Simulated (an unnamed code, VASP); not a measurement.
One calculation of Sc3AlP, two programs

```
Sc Al P
1.0
     4.41241    0.00000    0.00000
     0.00000    4.41241    0.00000
     0.00000    0.00000    4.41241
Sc Al P
3 1 1
Direct
  0.50000 0.50000 0.00000
  0.00000 0.50000 0.50000
  0.50000 0.00000 0.50000
  0.50000 0.50000 0.50000
  0.00000 0.00000 0.00000
```

Change from the starting cell: species swapped into the Lu3InN type (Pm-3m, No. 221).

Alike in both runs: task relaxation of cell and atoms; functional PBE; k mesh 4 × 4 × 4; occupations gaussian, width 0.1 eV; no spin polarisation.

|  | VASP | unnamed code |
| --- | --- | --- |
| version | VASP 6.6.1 | unnamed code |
| potentials or method | VASP PAW PBE potentials, release 64 (Sc_sv, Al, P) | scalar-relativistic, plane waves, PAW |
| plane-wave cutoff (eV) | 600 | 420 |
| valence electrons in the cell | 41 | 41 |

|  | VASP | unnamed code | unnamed code less VASP |
| --- | --- | --- | --- |
| gap on the k mesh at the Fermi level, each at its own relaxed structure (eV) | none | none | - |
| relaxed volume (Å³/atom) | 25.11 | 25.03 | -0.088 |
| relaxed cell length with the largest relative difference (Å) | 5.008 | 5.002 | -0.0059 |
| energy change over the relaxation (meV/atom) | -658 | -652 | +5.9 |

A gap of «none» marks a metal or a gap that the smearing closes.

Caveats: the volume moved by over 15 % (VASP).

Time and hardware:

- unnamed code: 25 s of wall time on 1 thread of an Intel Xeon Platinum 8259CL (Skylake/Cascade Lake), started by `dft run input.yaml --threads 1 --pin off --max-ram 2560MiB --backend cpu --events-out ev --progress --plain --runs-dir out`.

Each run was timed once on a shared host, so it is rough. The unnamed code's time covers its whole relaxation, of 8 steps. The unnamed code was a development build. These times show the scale of the cost.
